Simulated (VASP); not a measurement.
All values below come from LDA (Ceperley-Alder, Perdew-Zunger), VASP's LDA PAW potentials (set 64) (plane waves; VASP).

A VASP calculation is set up with these files.

### POSCAR
```
HgTe
1
    0.0000000000     3.2242051384     3.2242051384
    3.2242051384     0.0000000000     3.2242051384
    3.2242051384     3.2242051384     0.0000000000
Hg Te
1 1
Direct
  0.0000000000   0.0000000000   0.0000000000
  0.2500000000   0.2500000000   0.2500000000
```

File KPOINTS:
```
k-points along high-symmetry lines
15
Line-mode
Reciprocal
  0.000000   0.000000   0.000000 ! GAMMA
 -0.500000  -0.500000   0.000000 ! X

 -0.500000  -0.500000   0.000000 ! X
 -0.375000  -0.375000   0.250000 ! U

 -0.375000   0.000000   0.375000 ! K
  0.000000   0.000000   0.000000 ! GAMMA

  0.000000   0.000000   0.000000 ! GAMMA
 -0.000000  -0.000000   0.500000 ! L

 -0.000000  -0.000000   0.500000 ! L
 -0.500000  -0.250000   0.250000 ! W

 -0.500000  -0.250000   0.250000 ! W
 -0.500000  -0.500000   0.000000 ! X
```

**INCAR**
```
# general
SYSTEM   =  HgTe
PREC     =  Accurate
ENCUT    =  520   # plane-wave cut-off (eV)
LREAL    =  .False.   # projection in real space or not
LASPH    =  .True.   # aspherical one-centre terms
ICHARG   =  11   # fixed density

# electronic loop
EDIFF    =  1E-7
NELM     =  100
ALGO     =  Normal   # blocked Davidson
LMAXMIX  =  6

# smearing
ISMEAR   =  0   # Gaussian
SIGMA    =  0.05

# output
LWAVE    =  .False.
LCHARG   =  .False.
LORBIT   =  11
```

POTCAR, in this order: Hg Te (LDA.64 set). Program: vasp_std. Read from the step before: CHGCAR.

Output

### OSZICAR
```
       N       E                     dE             d eps       ncg     rms          rms(c)
DAV:   1     0.108985924661E+03    0.10899E+03   -0.81851E+03  2340   0.119E+03
DAV:   2     0.456382034130E+00   -0.10853E+03   -0.10323E+03  2565   0.272E+02
DAV:   3    -0.397610917372E+01   -0.44325E+01   -0.43734E+01  2865   0.561E+01
DAV:   4    -0.402263193074E+01   -0.46523E-01   -0.45879E-01  3261   0.530E+00
DAV:   5    -0.402287571336E+01   -0.24378E-03   -0.24375E-03  2885   0.316E-01
DAV:   6    -0.402288272226E+01   -0.70089E-05   -0.70086E-05  3227   0.359E-02
DAV:   7    -0.402288281990E+01   -0.97642E-07   -0.97777E-07  2631   0.289E-03
   1 F= -.40228828E+01 E0= -.40213162E+01  d E =-.313322E-02
```

File OUTCAR:
```
 val. band max:        2.9797933435   @ k =   0.0000   0.0000   0.0000

 cond. band min:       3.0923762361   @ k =   0.0000   0.0000   0.0357



 k-point     1 :       0.0000    0.0000    0.0000
  band No.  band energies     occupation
      1      -9.1135      2.00000
      2      -4.4372      2.00000
      3      -4.4372      2.00000
      4      -4.4372      2.00000
      5      -3.8953      2.00000
      6      -3.8953      2.00000
      7       2.1299      2.00000
      8       2.9798      1.46219
      9       2.9798      1.46219
     10       2.9798      1.46219
     11       7.1249      0.00000
     12       7.1249      0.00000
     13       7.1249      0.00000

 k-point     2 :      -0.0357   -0.0357    0.0000
  band No.  band energies     occupation
      1      -9.1046      2.00000
      2      -4.4368      2.00000
      3      -4.4337      2.00000
      4      -4.4337      2.00000
      5      -3.8968      2.00000
      6      -3.8945      2.00000
      7       1.9430      2.00000
      8       2.9348      1.94122
      9       2.9348      1.94122
     10       3.1652      0.00000
     11       7.0280      0.00000
     12       7.1817      0.00000
     13       7.1817      0.00000

 k-point     3 :      -0.0714   -0.0714    0.0000
  band No.  band energies     occupation
      1      -9.0783      2.00000
      2      -4.4351      2.00000
      3      -4.4230      2.00000
      4      -4.4230      2.00000
      5      -3.9011      2.00000
      6      -3.8922      2.00000
      7       1.5791      2.00000
      8       2.8076      2.00000
      9       2.8076      2.00000
     10       3.5223      0.00000
     11       6.7970      0.00000
     12       7.3442      0.00000
     13       7.3442      0.00000

 k-point     4 :      -0.1071   -0.1071    0.0000
  band No.  band energies     occupation
      1      -9.0356      2.00000
      2      -4.4315      2.00000
      3      -4.4056      2.00000
      4      -4.4056      2.00000
...
```

The density is held fixed in this step, so its total energy and stress have no physical meaning. Unless said otherwise, spin-orbit coupling is left out, though it shifts the bands of the heavy elements here.

The compound is HgTe in the zinc blende structure. It was relaxed first. It has no gap in this calculation: bands 8 to 10 are degenerate at Γ and partly filled, so the "val. band max" and "cond. band min" in OUTCAR don't bound a real gap. The latter is only the next k-point on the path.
